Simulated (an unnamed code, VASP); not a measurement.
# HfS2 in two plane-wave programs

One calculation is typed for both programs; each brings its own data sets. How far apart do they land? Of the first pair: The structure shown is the start of the unnamed-code relaxation below; VASP solves that cell, so the two are compared at the walk's first step.

Calculated with the unnamed code; plane waves, with VASP 6.6.1 beside it; PBE with D3(BJ).

## Step 1: The starting structure

Symmetry: P-3m1, No. 164, trigonal system. Conventional cell: a = 3.670 Å, b = 3.670 Å, c = 5.850 Å, α = 90.00°, β = 90.00°, γ = 120.00°. S has 3 Hf at 2.57 Å nearest. Nearest to Hf lie 6 S at 2.57 Å. Farther neighbours and most contacts between anions are not listed.

## Step 2: unnamed code: relaxation, PBE with D3(BJ)

The unnamed code runs on its default PAW (the set named soft_2) files.

The two programs are compared at the cell with which this relaxation starts, whose forces are those of its first step.

File input.yaml:

```yaml
crystal:
  lattice:
    - [3.67, 0.0, 0.0]
    - [-1.835, 3.1783132319, 0.0]
    - [0.0, 0.0, 5.85]
  atoms:
    - { symbol: S, position: [0.3333333333, 0.6666666667, 0.0] }
    - { symbol: Hf, position: [0.0, 0.0, 0.2478632479] }
    - { symbol: S, position: [0.6666666667, 0.3333333333, 0.4957264957] }
kpoints:
  mp_grid: { grid: [8, 8, 4] }
scf:
  occupations: { method: fixed }
  max_iter: 120
hamiltonian:
  xc: pbe
  dispersion: d3bj
output: {}
relax:
  f_tol: 0.01
  max_steps: 40
  cell: { fix: [a, b, angles] }
```

The run is started by

```bash
$ dft run input.yaml --threads 4 --pin off --max-ram 10240MiB --backend cpu --events-out ev --progress --plain --runs-dir out
```

Numbers of over 12 decimals in the logs are rounded to 6 here.

Output:

```text
Engine: dft, x86_64-unknown-linux-gnu
Pseudopotentials: kind: paw
Pseudopotential: S, paw, valence charge 6, recommended cutoff 420 eV (normal), S.paw
Pseudopotential: Hf, paw, valence charge 26, recommended cutoff 420 eV (normal), Hf.paw
Functional definition: PBE
  parameter kappa = 0.804
  parameter beta = 0.066725
  exchange = pbe_x(kappa = kappa, mu = beta*pi^2/3)
  correlation = pbe_c(beta = beta)
Crystal: 3 atoms, lattice volume = 68.237 Å³
Basis set: ecut = 420 eV, 1339 PW (Γ), exchange–correlation on 50×50×80 points (8 copies of the dense FFT grid, shifted against one another)
Bands: 23, of which v1, the nominal top of the filled ones, is band 19 counted from 1 (18 counted from 0)
Symmetry: 12 space group operations
Space group: P-3m1 (ITA 164), of the structure as read, at distance tolerance 4.1e-5 Å
k-points: 35 of 256
Non-local potential: S, projectors of the file, l = 0: 2, l = 1: 2, l = 2: 2
Non-local potential: Hf, projectors of the file, l = 0: 3, l = 1: 2, l = 2: 2, l = 3: 3
PAW form: soft (Blöchl's): semilocal exchange-correlation on the pseudo side does not see the compensation charge
PAW one-centre angular grid: S, 110 points (default); XC on 64 Gauss nodes
PAW one-centre angular grid: Hf, 590 points (default); XC on 64 Gauss nodes
Initial density: superposition of atomic densities (neutral atoms: chi_scale 0, normalization atom), corrected by the library's trained network
Initial wavefunctions: pseudopotential atomic-orbital guess
Functional: x = pbe(κ = 0.804, μ = 0.219515), c = pbe(β = 0.066725)
SCF iter   1: F=—  HF=-17531.134160 eV  |F-HF|=—  |Δ(HF+E_count)|=         —  Δρ=1.44e-3  dr2=8.56e-4  ethr=1.77e-3  ⟨swp⟩=4.9  Hψ=3025  notcnv=0  defer=67
preconditioner: auto → Resta (q_TF=auto, 2.475 Å⁻¹)  ε∞=5.4  [insulator: Δε(μ)=0.995 eV  Ē_g=11.683 eV  n_scr=22 (ndim 8)  ℏωp=24.6 eV  f_vac=0.064  ε∞_Penn≈5.4]
SCF iter   2: F=—  HF=-17531.133831 eV  |F-HF|=—  |Δ(HF+E_count)|=   3.29e-4  Δρ=8.31e-4  dr2=2.51e-4  ethr=2.25e-6  ⟨swp⟩=2.3  Hψ=1800  notcnv=0  defer=70
SCF iter   3: F=—  HF=-17531.134128 eV  |F-HF|=—  |Δ(HF+E_count)|=   2.97e-4  Δρ=1.40e-4  dr2=1.76e-5  ethr=6.61e-7  ⟨swp⟩=2.0  Hψ=1372  notcnv=0  defer=70
SCF iter   4: F=—  HF=-17531.134188 eV  |F-HF|=—  |Δ(HF+E_count)|=   6.00e-5  Δρ=8.94e-5  dr2=1.03e-5  ethr=4.63e-8  ⟨swp⟩=2.0  Hψ=1434  notcnv=0
SCF iter   5: F=—  HF=-17531.134194 eV  |F-HF|=—  |Δ(HF+E_count)|=   6.10e-6  Δρ=5.47e-5  dr2=3.12e-6  ethr=2.70e-8  ⟨swp⟩=2.0  Hψ=1316  notcnv=0
SCF iter   6: F=—  HF=-17531.134195 eV  |F-HF|=—  |Δ(HF+E_count)|=   8.62e-7  Δρ=1.85e-5  dr2=2.60e-7  ethr=8.20e-9  ⟨swp⟩=2.4  Hψ=1148  notcnv=0  defer=1
SCF iter   7: F=-17531.134195 eV  HF=-17531.134195 eV  |F-HF|=1.80e-8  |Δ(HF+E_count)|=   4.27e-7  Δρ=6.40e-6  dr2=4.64e-8  ethr=2.63e-10  ⟨swp⟩=4.5  Hψ=2892  notcnv=0
SCF 1 converged in 7 iterations: F = -17531.134195 eV  dr2 = 4.64e-8
  greatest PAW one-centre occupation: 0.999 electrons in one spin orbital (limit 2), on the Hf atom at site 1 (counted from 0), in its partial waves of l = 0
relax step   1: F+E_penalty+E_count = -17531.13419549 eV  Δ(F+E_penalty+E_count) = +0.000e0 eV  max|allowed force component| = 2.295e-1 eV/Å  Δτ_max = 0.0000 Å  P = -3.170 GPa  Ω = 68.237 Å³  fix = [a, b, alpha, beta, gamma]  reactions: a -3.702, b -3.702 GPa  (7 SCF iters, dr2 threshold 1.00e-7 eV, accepted)
[...]
relax step   2: F+E_penalty+E_count = -17531.13501767 eV  Δ(F+E_penalty+E_count) = -8.222e-4 eV  max|allowed force component| = 2.879e-1 eV/Å  Δτ_max = 0.0251 Å  P = -0.626 GPa  Ω = 67.262 Å³  energy of the carried Pulay correction = +1.341e-4 eV  fix = [a, b, alpha, beta, gamma]  reactions: a -1.650, b -1.650 GPa  (6 SCF iters, dr2 threshold 3.00e-7 eV, accepted)
[...]
relax step   3: F+E_penalty+E_count = -17531.14224036 eV  Δ(F+E_penalty+E_count) = -7.223e-3 eV  max|allowed force component| = 5.170e-3 eV/Å  Δτ_max = 0.0318 Å  P = -1.818 GPa  Ω = 66.819 Å³  energy of the carried Pulay correction = +1.956e-4 eV  fix = [a, b, alpha, beta, gamma]  reactions: a -2.738, b -2.738 GPa  (6 SCF iters, dr2 threshold 3.00e-7 eV, accepted)
[...]
relax step   4: F+E_penalty+E_count = -17531.14204968 eV  Δ(F+E_penalty+E_count) = +1.907e-4 eV  max|allowed force component| = 5.280e-3 eV/Å  Δτ_max = 0.0000 Å  P = -1.819 GPa  Ω = 66.819 Å³  fix = [a, b, alpha, beta, gamma]  reactions: a -2.737, b -2.737 GPa  stress off target by 1.88e-2 GPa on what of the cell is left free  SCF on the basis re-selected at this cell (its energy is not comparable with the rows above)  (7 SCF iters)
basis re-selected at this cell: Δ(F+E_penalty+E_count) = +1.907e-4 eV, ΔP = -0.000 GPa vs the last step (what re-selecting the basis moved, of the pressure what is left beyond the Pulay correction that the steps carried, after the strain that the cell walked since its last selection, with what the two solves' SCF thresholds leave and, on support functions, any second-order correction that the steps lacked; it is no m [...]
SCF converged after 7 iterations
Free energy (F): -17531.142050 eV
Harris-Foulkes:  -17531.142050 eV  (|F-HF|=7.28e-12)
Internal energy: -17531.142050 eV  (E = F + TS)
E sigma→0 (E₀):  -17531.142050 eV
Fermi energy:    9.315857 eV
--- Per-component energies (eV) ---
  E_band       = -207.544873
  E_kinetic    = 633.645609
  E_local      = -8029.557312  (includes V_loc(G=0)·N_el)
  E_nonlocal   = -1186.984355
  E_hartree    = 3700.120505
  E_xc         = -493.870896
  E_vxc        = -440.498410  (∫ρ·V_xc dr)
  E_paw        = -8127.202545  (= ΣΔE_a)
  E_vpaw       = 1415.608533  (= ΣTr[D̂ρ^β])
  E_aug_tail   = 0.000002  (compensation charges beyond the density's cutoff)
  E_ewald      = -4026.301204
  E_disp       = -0.991854  (pairwise vdW)
  E_smearing   = -0.000000  (= −TS)
  E_closure    = 0.000000  (closes the sum)
  Σ components = -17531.142050   (vs F -17531.142050, Δ=0.00e0)
--- Forces (eV/Å), atoms counted from 1 ---
  atom   1  S      0.00000000     0.00000000    -0.00527961
  atom   2  Hf     0.00000000     0.00000000     0.00000000
  atom   3  S      0.00000000    -0.00000000     0.00527961
  max |Σ_I F_I| component: 1.73e-18 eV/Å
--- Stress (GPa, compression-positive) ---
       -2.737192      -0.000000       0.000000
        0.000000      -2.737192       0.000000
        0.000000       0.000000       0.018798
  P = ⅓ Tr σ = -1.8185 GPa (-18.185 kbar)
--- Relaxed structure (3 steps of the walk, 3 accepted, 1 SCFs on fresh bases) ---
  F+E_penalty+E_count = -17531.14204968 eV   max|allowed force component| = 5.280e-3 eV/Å   (the final SCF, on the basis selected at the relaxed cell)
  cell:  # Å, volume = 66.8194 Å³
    - [3.670000, 0, 0]
    - [-1.835000, 3.178313, 0]
    - [0, 0, 5.728483]
  atoms:
    - { symbol: S, position: [0.333333, 0.666667, -0.00114722] }
    - { symbol: Hf, position: [0, 0, 0.247863] }
    - { symbol: S, position: [0.666667, 0.333333, 0.496874] }
```

Wall time 3.4 s (4 threads of AMD EPYC 7R43 (Zen 3), shared host); peak memory 0.45 GiB.

## Step 3: VASP: single point, PBE with D3(BJ), start cell, pair 1

The same cell, functional and mesh now go to VASP, with its own data sets.

Lines of VASP's logs that name or quote its potential files are left out.

File INCAR:

```
SYSTEM = HfS2
PREC = Accurate
ENCUT = 400
EDIFF = 1E-06
NELM = 120
ISMEAR = 0
SIGMA = 0.01
LREAL = .FALSE.
ALGO = Normal
GGA = PE
IVDW = 12
NBANDS = 17
LASPH = .TRUE.
LORBIT = 11
LWAVE = .FALSE.
LCHARG = .FALSE.
ISIF = 2
GGA_COMPAT = .FALSE.
EFERMI = MIDGAP
```

File POSCAR:

```
HfS2
1.0
    3.6700000000      0.0000000000      0.0000000000
   -1.8350000000      3.1783130000      0.0000000000
    0.0000000000      0.0000000000      5.8500000000
S Hf
2 1
Direct
    0.3333332809      0.6666665618      0.0000000000
    0.6666667191      0.3333334382      0.4957264957
    0.0000000000      0.0000000000      0.2478632479
```

File KPOINTS:

```
Automatic mesh
0
Gamma
8 8 4
0 0 0
```

Potentials, in the order of the species: S and Hf_pv (PBE family, release 64).

The run is started by

```bash
$ mpirun -np 1 vasp_std
```

Output:

```text
[banner, memory and clock lines left out]
running    1 mpi-ranks, on    1 nodes
 distrk:  each k-point on    1 cores,    1 groups
 distr:  one band on    1 cores,    1 groups

 POSCAR found type information on POSCAR S Hf
 POSCAR found :  2 types and       3 ions
 LDA part: xc-table for (Slater+PW92), standard interpolation
 POSCAR, INCAR and KPOINTS ok, starting setup
 FFT: planning ... GRIDC
 FFT: planning ... GRID_SOFT
 FFT: planning ... GRID
 WAVECAR not read
 entering main loop
       N       E                     dE             d eps       ncg     rms          rms(c)
DAV:   1     0.796176216535E+02    0.79618E+02   -0.97529E+03  1190   0.942E+02
DAV:   2    -0.203894275931E+02   -0.10001E+03   -0.97360E+02  1537   0.218E+02
DAV:   3    -0.247315448525E+02   -0.43421E+01   -0.43311E+01  1612   0.418E+01
DAV:   4    -0.247833057886E+02   -0.51761E-01   -0.51736E-01  1706   0.520E+00
DAV:   5    -0.247844237166E+02   -0.11179E-02   -0.11178E-02  1672   0.703E-01    0.465E+01
DAV:   6    -0.229756404229E+02    0.18088E+01   -0.51027E+00  1346   0.108E+01    0.354E+01
DAV:   7    -0.229267953917E+02    0.48845E-01   -0.15284E+00  1642   0.718E+00    0.447E+00
DAV:   8    -0.228834257630E+02    0.43370E-01   -0.21962E-01  1423   0.263E+00    0.159E+00
DAV:   9    -0.228798469765E+02    0.35788E-02   -0.24806E-02  1523   0.941E-01    0.663E-01
DAV:  10    -0.228799839522E+02   -0.13698E-03   -0.33179E-03  1563   0.306E-01    0.296E-01
DAV:  11    -0.228800382918E+02   -0.54340E-04   -0.81878E-05  1483   0.692E-02    0.164E-01
DAV:  12    -0.228800377630E+02    0.52878E-06   -0.22417E-05  1523   0.249E-02    0.251E-02
DAV:  13    -0.228800398494E+02   -0.20864E-05   -0.56395E-06  1466   0.132E-02    0.609E-03
DAV:  14    -0.228800399575E+02   -0.10805E-06   -0.60373E-07  1066   0.481E-03
   1 F= -.23848527E+02 E0= -.23848527E+02  d E =0.000000E+00
```

(Part 1 of 2 ends here.)

[Lines on the potential files, build, host, timing and source positions are cut from VASP's logs without a mark.]

[Logs are printed without paths, hosts, clocks, repeated set-up lines and the standing remarks that a program may print on its own settings, such as how far it seeks lower states.]

[Hosts, paths, dates, database ids (printed as entryN), source tags and the programs' standing remarks are cut or masked in the printed files.]

[VASP runs that did not converge can be left out without a line of their own.]
